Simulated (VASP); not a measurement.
WS2 (2H layered) is relaxed at rising pressure, each step from the one before. Symmetry mostly holds the structure type, and other phases were not tried. The k-mesh and smearing change between 20 and 30 GPa, which can leave a small step in the series.

Data:

```xyz
6
Lattice="1.5642 -2.7093 0.0000 1.5642 2.7093 0.0000 0.0000 0.0000 12.1782" Properties=species:S:1:pos:R:3 pbc="T T T"
W      1.5642     0.9031     3.0446
W      1.5642    -0.9031     9.1337
S      1.5642     0.9031    10.6974
S      1.5642    -0.9031     4.6083
S      1.5642    -0.9031     1.4808
S      1.5642     0.9031     7.5699
```

Method: LDA (Ceperley-Alder, Perdew-Zunger), VASP's LDA PAW potentials (set 64) (plane waves; VASP). Run with 500 eV cut-off, 8×8×2 Γ-centred mesh, Gaussian smearing of 0.050 eV up to 20 GPa, and 12×12×3 with first-order Methfessel-Paxton smearing of 0.1 eV at 30 and 45 GPa; potentials W_sv S.

Unless said otherwise, spin-orbit coupling is left out, though it shifts the bands of the heavy elements here.

```tsv
P (GPa)	V (Å³/atom)	H − H(0) (eV/atom)	space group	k-mesh
0	17.20	0.000	P6_3/mmc	8×8×2
5	?	?	P6_3/mmc	8×8×2
10	15.29	1.003	P6_3/mmc	8×8×2
20	14.36	1.927	P6_3/mmc	8×8×2
30	?	?	P6_3/mmc	12×12×3
45	12.87	4.041	P6_3/mmc	12×12×3
```

Task: What belongs in the gaps?

Result: 
- 30, V (Å³/atom): 13.67
- 30, H − H(0) (eV/atom): 2.800
- 5, V (Å³/atom): 15.98
- 5, H − H(0) (eV/atom): 0.515

Pressures at which the relaxation failed are left out.

The compound is WS2 in the 2H layered structure.
